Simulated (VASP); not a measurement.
# In2AsN (ordered alloy on wurtzite lattice): gaps by functional in VASP

```
CELL_PARAMETERS angstrom
3.88573 0.00000 0.00000
-1.94286 3.36514 0.00000
0.00000 0.00000 6.57232
ATOMIC_POSITIONS crystal
N 0.66667 0.33333 0.00192
As 0.33333 0.66667 0.48987
In 0.66667 0.33333 0.67231
In 0.33333 0.66667 0.08590
```

All runs share this cell. Band v is the last that the valence electrons fill when counted band by band, and c is the next. A negative gap between them is a band overlap, as in a metal.

```tsv
level	gap (eV)	least direct gap (eV)	pressure (GPa)
PBE	-0.45	0.00	2.8
LDA	-0.49	0.00	-3.0
PBEsol	-0.48	0.00	-0.7
```

Run times: 3 timed runs behind this (inputs of 4 atoms) took 2.3 to 3 min of wall time each, on one MPI rank of Intel Xeon Platinum 8488C. The hosts were shared with other jobs.
